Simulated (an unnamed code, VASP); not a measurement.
# Cross-check of TePtS between VASP and the unnamed code

One calculation is typed for both programs; each brings its own data sets and cutoff. How far apart do they land? The cell is taken from a series of runs on this material, whose earlier steps may have relaxed, scaled, displaced or heated it; both programs get it as it stands.

Method: plane waves, with VASP 6.6.1 beside it; zone-centre phonons at PBE, in the unnamed code.

**1. Starting point**

The cell holds 3 atoms: 1 Pt, 1 S and 1 Te. Cell: a = 3.811 Å, b = 3.868 Å, c = 30.000 Å, α = 90.0°, β = 90.0°, γ = 119.5°. Vacuum lies along c.

Coordinates:

```
Pt S Te
1.0
     3.81070    0.00000    0.00000
    -1.90535    3.36616    0.00000
     0.00000    0.00000   30.00000
Pt S Te
1 1 1
Direct
  0.99942 0.99883 0.33486
  0.33188 0.66376 0.37390
  0.66870 0.33740 0.28790
```

**2. VASP: zone-centre phonons, PBE**

Second derivatives magnify differences that forces hide, and they need a tight electronic threshold.

Lines of VASP's logs that name or quote its potential files are left out.

The input, INCAR:

```
SYSTEM = TePtS
PREC = Accurate
ENCUT = 500
EDIFF = 1E-08
NELM = 120
ISMEAR = 0
SIGMA = 0.01
LREAL = .FALSE.
ALGO = Normal
GGA = PE
NBANDS = 17
LASPH = .TRUE.
LORBIT = 11
LWAVE = .FALSE.
LCHARG = .FALSE.
ISIF = 2
IBRION = 8
GGA_COMPAT = .FALSE.
EFERMI = MIDGAP
NELMDL = -8
KPAR = 2
```

The input, POSCAR:

```
TePtS
1.0
    3.8106982977      0.0000000000      0.0000000000
   -1.9053491489      3.3661647626      0.0000000000
    0.0000000000      0.0000000000     30.0000000000
Pt S Te
1 1 1
Direct
    0.9994163895      0.9988327790      0.3348588351
    0.3318823161      0.6637646322      0.3739041192
    0.6687012944      0.3374025888      0.2879037124
```

The input, KPOINTS:

```
Automatic mesh
0
Gamma
9 9 1
0 0 0
```

The projector-augmented-wave data sets are Pt, S and Te (PBE family, release 64).

Launch:

```
$ mpirun -np 2 vasp_std
```

Numbers of over 12 decimals in the logs are rounded to 6 here.

Output:

```text
[banner, memory and clock lines left out]
running    2 mpi-ranks, on    1 nodes
 distrk:  each k-point on    1 cores,    2 groups
 distr:  one band on    1 cores,    1 groups

 POSCAR found type information on POSCAR PtS Te
 POSCAR found :  3 types and       3 ions
 LDA part: xc-table for (Slater+PW92), standard interpolation
 POSCAR, INCAR and KPOINTS ok, starting setup
 FFT: planning ... GRIDC
 FFT: planning ... GRID_SOFT
 FFT: planning ... GRID
 WAVECAR not read
 entering main loop
       N       E                     dE             d eps       ncg     rms          rms(c)
DAV:   1     0.166351084468E+03    0.16635E+03   -0.63537E+03   850   0.855E+02
DAV:   2     0.469418911335E+01   -0.16166E+03   -0.15375E+03  1463   0.152E+02
DAV:   3    -0.148734460707E+02   -0.19568E+02   -0.19374E+02  1072   0.666E+01
DAV:   4    -0.152313566130E+02   -0.35791E+00   -0.35714E+00  1136   0.110E+01
DAV:   5    -0.152405528211E+02   -0.91962E-02   -0.91946E-02  1337   0.171E+00
DAV:   6    -0.152406541256E+02   -0.10130E-03   -0.10130E-03  1200   0.143E-01
DAV:   7    -0.152406558459E+02   -0.17203E-05   -0.17203E-05  1343   0.197E-02
DAV:   8    -0.152406558669E+02   -0.21068E-07   -0.21043E-07  1192   0.190E-03    0.130E+01
DAV:   9    -0.143846567359E+02    0.85600E+00   -0.55131E+00  1169   0.214E+01    0.874E+00
DAV:  10    -0.142511292662E+02    0.13353E+00   -0.16945E+00  1048   0.114E+01    0.350E+00
DAV:  11    -0.141943014654E+02    0.56828E-01   -0.16969E-01  1159   0.357E+00    0.779E-01
DAV:  12    -0.141908388565E+02    0.34626E-02   -0.32378E-02  1215   0.139E+00    0.379E-01
DAV:  13    -0.141910333223E+02   -0.19447E-03   -0.27264E-03  1170   0.405E-01    0.157E-01
DAV:  14    -0.141911948031E+02   -0.16148E-03   -0.72943E-04  1157   0.232E-01    0.591E-02
[...]
DAV:  24    -0.141915564881E+02   -0.17564E-05   -0.38846E-08   983   0.564E-04    0.759E-04
DAV:  25    -0.141915577182E+02   -0.12301E-05   -0.20058E-08   923   0.418E-04    0.492E-04
DAV:  26    -0.141915585045E+02   -0.78624E-06   -0.10398E-08   937   0.420E-04    0.250E-04
DAV:  27    -0.141915588326E+02   -0.32810E-06   -0.14382E-09   916   0.167E-04    0.130E-04
DAV:  28    -0.141915589829E+02   -0.15033E-06   -0.14502E-09   886   0.117E-04    0.167E-04
DAV:  29    -0.141915590205E+02   -0.37639E-07    0.24686E-11   920   0.800E-05    0.736E-05
DAV:  30    -0.141915590645E+02   -0.43970E-07   -0.59196E-11   734   0.649E-05    0.378E-05
DAV:  31    -0.141915590706E+02   -0.61209E-08    0.26920E-10   980   0.303E-05
   1 F= -.14191559E+02 E0= -.14191559E+02  d E =0.000000E+00
 Linear response reoptimize wavefunctions to high precision
DAV:   1    -0.141915590796E+02   -0.89522E-08    0.26162E-10   719   0.153E-05
DAV:   2    -0.141915590795E+02    0.70941E-10    0.29085E-10  1043   0.415E-06
 Linear response DOF=           9
 Linear response progress:
  Degree of freedom:   1/  9
       N       E                     dE             d eps       ncg     rms          rms(c)
RMM:   1    -0.254025874172E+00   -0.25403E+00   -0.25359E-01  2573   0.335E+00
RMM:   2    -0.248157155044E+00    0.58687E-02   -0.73101E-03  2145   0.522E-01    0.210E-01
RMM:   3    -0.248061397246E+00    0.95758E-04   -0.40885E-04  2132   0.129E-01    0.129E-01
RMM:   4    -0.248654145477E+00   -0.59275E-03   -0.70308E-04  2225   0.150E-01    0.224E-02
RMM:   5    -0.248600805195E+00    0.53340E-04   -0.44553E-05  2239   0.417E-02    0.101E-02
RMM:   6    -0.248597088183E+00    0.37170E-05   -0.99921E-06  2331   0.174E-02    0.230E-03
RMM:   7    -0.248586145391E+00    0.10943E-04   -0.15924E-06  2428   0.729E-03    0.146E-03
RMM:   8    -0.248576404653E+00    0.97407E-05   -0.17012E-07  2366   0.222E-03    0.311E-04
RMM:   9    -0.248573854180E+00    0.25505E-05    0.69332E-09  2490   0.841E-04    0.233E-04
RMM:  10    -0.248574913590E+00   -0.10594E-05    0.15862E-07  2462   0.560E-04    0.431E-05
RMM:  11    -0.248575054675E+00   -0.14108E-06    0.35103E-07  2460   0.143E-04    0.159E-05
RMM:  12    -0.248575134111E+00   -0.79436E-07    0.43903E-08  2523   0.470E-05    0.615E-06
[...]
RMM:  19    -0.283794485997E+00    0.57918E-08    0.16090E-08  1558   0.291E-05    0.870E-07
 first order change of Fermi-energy   0.67981E-01
 force on displaced ion       1 direction 3 :  -0.000   0.137 -14.619
 Linear response progress:
  Degree of freedom:   4/  9
       N       E                     dE             d eps       ncg     rms          rms(c)
RMM:   1    -0.101020602444E+00   -0.10102E+00    0.24946E-02  3362   0.200E+00
RMM:   2    -0.993058320329E-01    0.17148E-02   -0.27810E-03  2297   0.315E-01    0.139E-01
RMM:   3    -0.993672814516E-01   -0.61449E-04   -0.12205E-04  2261   0.694E-02    0.739E-02
RMM:   4    -0.995128965506E-01   -0.14562E-03   -0.39995E-05  2332   0.371E-02    0.116E-02
RMM:   5    -0.995122248700E-01    0.67168E-06   -0.19802E-06  2442   0.868E-03    0.456E-03
RMM:   6    -0.994958122685E-01    0.16413E-04   -0.50286E-07  2447   0.344E-03    0.116E-03
RMM:   7    -0.995009818737E-01   -0.51696E-05   -0.44604E-08  2459   0.109E-03    0.454E-04
RMM:   8    -0.995019614528E-01   -0.97958E-06   -0.15641E-08  2499   0.395E-04    0.179E-04
RMM:   9    -0.995019144818E-01    0.46971E-07    0.15251E-08  2547   0.140E-04    0.578E-05
[...]
RMM:   2    -0.134024202772E+00    0.19525E-02   -0.25198E-03  1403   0.299E-01    0.196E-01
RMM:   3    -0.133885561954E+00    0.13864E-03   -0.20671E-04  1418   0.751E-02    0.120E-01
RMM:   4    -0.133868348260E+00    0.17214E-04   -0.67274E-05  1476   0.509E-02    0.196E-02
RMM:   5    -0.133896240971E+00   -0.27893E-04   -0.24101E-05  1494   0.281E-02    0.114E-02
RMM:   6    -0.133904280474E+00   -0.80395E-05   -0.17839E-06  1459   0.738E-03    0.431E-03
RMM:   7    -0.133910534628E+00   -0.62542E-05   -0.35684E-07  1517   0.313E-03    0.111E-03
RMM:   8    -0.133907650148E+00    0.28845E-05   -0.46925E-08  1512   0.107E-03    0.554E-04
RMM:   9    -0.133908016379E+00   -0.36623E-06   -0.17759E-08  1537   0.511E-04    0.210E-04
RMM:  10    -0.133909098754E+00   -0.10824E-05   -0.20249E-08  1534   0.205E-04    0.110E-04
RMM:  11    -0.133910425341E+00   -0.13266E-05    0.93082E-08  1517   0.193E-04    0.471E-05
RMM:  12    -0.133910854533E+00   -0.42919E-06    0.36312E-07  1577   0.168E-04    0.381E-05
RMM:  13    -0.133911691993E+00   -0.83746E-06   -0.59844E-07  1591   0.190E-04    0.196E-05
RMM:  14    -0.133911891761E+00   -0.19977E-06    0.33642E-08  1630   0.106E-04    0.229E-05
RMM:  15    -0.133911933883E+00   -0.42122E-07   -0.59430E-08  1599   0.575E-05    0.670E-06
RMM:  16    -0.133911913215E+00    0.20668E-07   -0.16363E-07  1657   0.697E-05    0.547E-06
RMM:  17    -0.133911922295E+00   -0.90800E-08   -0.15226E-07  1613   0.519E-05    0.234E-06
RMM:  18    -0.133911935501E+00   -0.13206E-07   -0.31581E-08  1636   0.515E-05    0.279E-06
RMM:  19    -0.133911935210E+00    0.29104E-09   -0.20413E-08  1577   0.445E-05    0.162E-06
 first order change of Fermi-energy  -0.61614E+00
 force on displaced ion       2 direction 3 :  -0.000   0.065  -8.221
 Linear response progress:
  Degree of freedom:   7/  9
       N       E                     dE             d eps       ncg     rms          rms(c)
RMM:   1    -0.405912931640E-01   -0.40591E-01    0.29880E-02  3436   0.104E+00
RMM:   2    -0.403454818339E-01    0.24581E-03   -0.18122E-03  2335   0.217E-01    0.894E-02
RMM:   3    -0.402889492375E-01    0.56533E-04   -0.83920E-05  2280   0.545E-02    0.573E-02
RMM:   4    -0.402389207195E-01    0.50029E-04   -0.27268E-05  2372   0.328E-02    0.709E-03
RMM:   5    -0.402304323197E-01    0.84884E-05   -0.11866E-06  2471   0.683E-03    0.394E-03
RMM:   6    -0.402234679437E-01    0.69644E-05   -0.29380E-07  2435   0.301E-03    0.108E-03
RMM:   7    -0.402230140004E-01    0.45394E-06   -0.20561E-08  2485   0.764E-04    0.574E-04
RMM:   8    -0.402229007958E-01    0.11320E-06   -0.52924E-09  2497   0.323E-04    0.252E-04
RMM:   9    -0.402228377682E-01    0.63028E-07    0.19062E-08  2510   0.127E-04    0.959E-05
RMM:  10    -0.402228238642E-01    0.13904E-07   -0.26478E-08  2501   0.764E-05    0.158E-05
RMM:  11    -0.402228381692E-01   -0.14305E-07   -0.19620E-08  2588   0.294E-05    0.486E-06
RMM:  12    -0.402228476215E-01   -0.94523E-08   -0.78302E-09  2538   0.180E-05    0.291E-06
 first order change of Fermi-energy  -0.59471E-03
 force on displaced ion       3 direction 1 :  -8.364  -0.001   0.001
 Linear response progress:
  Degree of freedom:   8/  9
       N       E                     dE             d eps       ncg     rms          rms(c)
RMM:   1    -0.410586699820E-01   -0.41059E-01    0.30619E-02  2103   0.105E+00
RMM:   2    -0.407320838916E-01    0.32659E-03   -0.18439E-03  1439   0.219E-01    0.912E-02
RMM:   3    -0.406771977442E-01    0.54886E-04   -0.88709E-05  1395   0.557E-02    0.587E-02
RMM:   4    -0.406304072481E-01    0.46790E-04   -0.27903E-05  1440   0.333E-02    0.786E-03
RMM:   5    -0.406216551632E-01    0.87521E-05   -0.13289E-06  1527   0.760E-03    0.430E-03
RMM:   6    -0.406171661879E-01    0.44890E-05   -0.40881E-07  1509   0.288E-03    0.243E-03
RMM:   7    -0.406138546451E-01    0.33115E-05   -0.29615E-08  1510   0.161E-03    0.793E-04
RMM:   8    -0.406138727275E-01   -0.18082E-07   -0.70295E-09  1536   0.606E-04    0.325E-04
RMM:   9    -0.406137697231E-01    0.10300E-06    0.35135E-09  1546   0.210E-04    0.101E-04
RMM:  10    -0.406137328545E-01    0.36869E-07    0.25394E-08  1552   0.803E-05    0.408E-05
RMM:  11    -0.406137377663E-01   -0.49119E-08    0.43387E-08  1537   0.532E-05    0.771E-06
 first order change of Fermi-energy   0.10744E+00
 force on displaced ion       3 direction 2 :   0.000  -8.285   0.077
 Linear response progress:
  Degree of freedom:   9/  9
       N       E                     dE             d eps       ncg     rms          rms(c)
RMM:   1    -0.777635933609E-01   -0.77764E-01    0.26170E-02  1986   0.103E+00
RMM:   2    -0.769194317186E-01    0.84416E-03   -0.13981E-03  1394   0.211E-01    0.140E-01
RMM:   3    -0.767191405027E-01    0.20029E-03   -0.13956E-04  1440   0.624E-02    0.961E-02
RMM:   4    -0.765958718525E-01    0.12327E-03   -0.12220E-04  1544   0.543E-02    0.268E-02
RMM:   5    -0.765906838718E-01    0.51880E-05   -0.29311E-05  1519   0.252E-02    0.135E-02
RMM:   6    -0.766083878117E-01   -0.17704E-04   -0.40619E-06  1526   0.958E-03    0.579E-03
RMM:   7    -0.766138725175E-01   -0.54847E-05   -0.24055E-07  1535   0.273E-03    0.185E-03
RMM:   8    -0.766144859366E-01   -0.61342E-06   -0.15242E-07  1536   0.193E-03    0.125E-03
RMM:   9    -0.766172428761E-01   -0.27569E-05   -0.26914E-08  1547   0.618E-04    0.695E-04
RMM:  10    -0.766209410135E-01   -0.36981E-05   -0.43675E-08  1525   0.613E-04    0.226E-04
RMM:  11    -0.766244260870E-01   -0.34851E-05    0.21124E-08  1571   0.595E-04    0.241E-04
RMM:  12    -0.766255535672E-01   -0.11275E-05    0.38384E-07  1619   0.350E-04    0.975E-05
RMM:  13    -0.766257792149E-01   -0.22565E-06   -0.56258E-08  1613   0.152E-04    0.618E-05
RMM:  14    -0.766258738816E-01   -0.94667E-07   -0.39883E-07  1635   0.122E-04    0.346E-05
RMM:  15    -0.766258701789E-01    0.37027E-08   -0.21569E-07  1706   0.159E-04    0.313E-05
RMM:  16    -0.766259115715E-01   -0.41393E-07   -0.85732E-08  1616   0.507E-05    0.241E-05
RMM:  17    -0.766259625527E-01   -0.50981E-07   -0.39309E-08  1712   0.770E-05    0.445E-06
RMM:  18    -0.766259757760E-01   -0.13223E-07   -0.24582E-08  1627   0.388E-05    0.356E-06
RMM:  19    -0.766259938218E-01   -0.18046E-07    0.12562E-08  1669   0.407E-05    0.371E-06
RMM:  20    -0.766260012479E-01   -0.74261E-08    0.19983E-08  1565   0.280E-05    0.161E-06
 first order change of Fermi-energy   0.54815E+00
 force on displaced ion       3 direction 3 :  -0.000   0.076  -9.489
 Linear response finished
```

Parts of OUTCAR (step 2):

```text
ion  position               nearest neighbor table
   1  0.999  0.999  0.335-   2 2.50   2 2.50   2 2.53   3 2.63   3 2.63   3 2.63
   2  0.332  0.664  0.374-   1 2.50   1 2.50   1 2.53
   3  0.669  0.337  0.288-   1 2.63   1 2.63   1 2.63

  LATTYP: Found a base centered orthorhombic cell.
 ALAT       =     3.8106982977
 B/A-ratio  =     1.7666918237
 C/A-ratio  =     7.8725728610

 Subroutine GETGRP returns: Found  2 space group operations
 (whereof  2 operations were pure point group operations)

The static configuration has the point symmetry C_1h.

 Found     25 irreducible k-points:

   k-points           NKPTS =     25   k-points in BZ     NKDIM =     25   number of bands    NBANDS=     17

   dimension x,y,z NGX =    28 NGY =   28 NGZ =  224
   dimension x,y,z NGXF=    56 NGYF=   56 NGZF=  448

   ENCUT  =  500.0 eV  36.75 Ry    6.06 a.u.   6.95  7.05 54.70*2*pi/ulx,y,z

   NELECT =      22.0000    total number of electrons

 k-points in reciprocal lattice and weights: Automatic mesh
   0.00000000  0.00000000  0.00000000       0.012
   0.11111111  0.00000000  0.00000000       0.049
   0.22222222  0.00000000  0.00000000       0.049
   0.33333333  0.00000000  0.00000000       0.049
   0.44444444  0.00000000  0.00000000       0.049
   0.00000000  0.11111111  0.00000000       0.025
   0.11111111  0.11111111  0.00000000       0.049
   0.22222222  0.11111111  0.00000000       0.049
   0.33333333  0.11111111  0.00000000       0.049
[...]
0.00000000  0.44444444  0.00000000       0.025
   0.11111111  0.44444444  0.00000000       0.025

 average (electrostatic) potential at core
       1 -77.6565       2 -94.6893       3 -97.9267

  Total       -0.3875063     -1.1360526     -0.0957941      0.0000000      0.0023493     -0.0000000
  in kB       -1.6133482     -4.7298551     -0.3988302      0.0000000      0.0097813     -0.0000000
  external PRESSURE =      -2.2473445 kB  Pullay stress =       0.0000000 kB

  energy-cutoff  :      500.00
  volume of cell :      384.82
      direct lattice vectors                 reciprocal lattice vectors
     3.810698298  0.000000000  0.000000000     0.262419095  0.148536995  0.000000000
    -1.905349149  3.366164763  0.000000000     0.000000000  0.297073991  0.000000000
     0.000000000  0.000000000 30.000000000     0.000000000  0.000000000  0.033333333

 POSITION                                       TOTAL-FORCE (eV/Angst)
 -----------------------------------------------------------------------------------
      1.90535      3.36224     10.04577         0.000000     -0.000223      0.001063
     -0.00000      2.23434     11.21712        -0.000000      0.000958     -0.028048
      1.90535      1.13575      8.63711         0.000000     -0.000735      0.026985
 -----------------------------------------------------------------------------------
    total drift:                               -0.000000      0.000266     -0.000176

 Eigenvectors and eigenvalues of the dynamical matrix
 ----------------------------------------------------

   1 f  =    8.414547 THz    52.870156 2PiTHz  280.679063 cm-1    34.799753 meV
             X         Y         Z           dx          dy          dz
      1.905349  3.362236 10.045765     0.000000   -0.009152    0.361589
     -0.000000  2.234341 11.217124    -0.000000    0.021969   -0.931821
      1.905349  1.135753  8.637111    -0.000000    0.000383    0.019940

   2 f  =    7.115556 THz    44.708358 2PiTHz  237.349406 cm-1    29.427563 meV
             X         Y         Z           dx          dy          dz
      1.905349  3.362236 10.045765     0.415061   -0.000000   -0.000000
     -0.000000  2.234341 11.217124    -0.907926    0.000000    0.000000
      1.905349  1.135753  8.637111    -0.058266    0.000000   -0.000000

   3 f  =    6.827307 THz    42.897235 2PiTHz  227.734449 cm-1    28.235460 meV
             X         Y         Z           dx          dy          dz
      1.905349  3.362236 10.045765     0.000000    0.422826    0.003851
     -0.000000  2.234341 11.217124    -0.000000   -0.903169   -0.023826
      1.905349  1.135753  8.637111    -0.000000   -0.069778    0.007228

   4 f  =    5.326426 THz    33.466920 2PiTHz  177.670436 cm-1    22.028317 meV
             X         Y         Z           dx          dy          dz
      1.905349  3.362236 10.045765     0.000000   -0.026063    0.564229
     -0.000000  2.234341 11.217124     0.000000   -0.024962    0.201544
      1.905349  1.135753  8.637111    -0.000000    0.044772   -0.798573

   5 f  =    4.989841 THz    31.352097 2PiTHz  166.443187 cm-1    20.636316 meV
             X         Y         Z           dx          dy          dz
      1.905349  3.362236 10.045765    -0.527309    0.000000    0.000000
     -0.000000  2.234341 11.217124    -0.292261    0.000000    0.000000
      1.905349  1.135753  8.637111     0.797828   -0.000000   -0.000000

   6 f  =    4.960214 THz    31.165943 2PiTHz  165.454927 cm-1    20.513787 meV
             X         Y         Z           dx          dy          dz
      1.905349  3.362236 10.045765    -0.000000   -0.520217   -0.031565
     -0.000000  2.234341 11.217124    -0.000000   -0.304461   -0.013016
      1.905349  1.135753  8.637111     0.000000    0.795889    0.045529

   7 f/i=    0.000607 THz     0.003816 2PiTHz    0.020257 cm-1     0.002512 meV
             X         Y         Z           dx          dy          dz
      1.905349  3.362236 10.045765    -0.000000   -0.039659    0.740485
     -0.000000  2.234341 11.217124    -0.000000   -0.016058    0.300156
      1.905349  1.135753  8.637111    -0.000000   -0.032051    0.598941

   8 f/i=    0.001192 THz     0.007490 2PiTHz    0.039763 cm-1     0.004930 meV
             X         Y         Z           dx          dy          dz
      1.905349  3.362236 10.045765    -0.000000   -0.740444   -0.039615
     -0.000000  2.234341 11.217124    -0.000000   -0.300376   -0.016114
      1.905349  1.135753  8.637111    -0.000000   -0.598882   -0.032078

   9 f/i=    0.002208 THz     0.013873 2PiTHz    0.073648 cm-1     0.009131 meV
             X         Y         Z           dx          dy          dz
      1.905349  3.362236 10.045765     0.741397   -0.000000   -0.000000
     -0.000000  2.234341 11.217124     0.300423   -0.000000   -0.000000
      1.905349  1.135753  8.637111     0.600063   -0.000000   -0.000000

 ELASTIC MODULI CONTR FROM IONIC RELAXATION (kBar)
 Direction    XX          YY          ZZ          XY          YZ          ZX
 --------------------------------------------------------------------------------
 XX        -138.2790    -77.0785   -124.5847      0.0000     59.0695     -0.0000
 YY         -77.0785   -130.0543   -122.6141      0.0000    -49.2481      0.0000
 ZZ        -124.5847   -122.6141   -146.8175      0.0000      1.0584     -0.0000
 XY           0.0000      0.0000      0.0000    -33.8482      0.0000     56.4578
 YZ          59.0695    -49.2481      1.0584      0.0000   -115.1121      0.0000
 ZX          -0.0000      0.0000     -0.0000     56.4578      0.0000   -100.6292
 --------------------------------------------------------------------------------
```

(Part 1 of 2 ends here.)

[Lines on the potential files, build, host, timing and source positions are cut from VASP's logs without a mark.]

[Logs are printed without paths, hosts, clocks, repeated set-up lines and the standing remarks that a program may print on its own settings, such as how far it seeks lower states.]

[Hosts, paths, dates, database ids (printed as entryN), source tags and the programs' standing remarks are cut or masked in the printed files.]
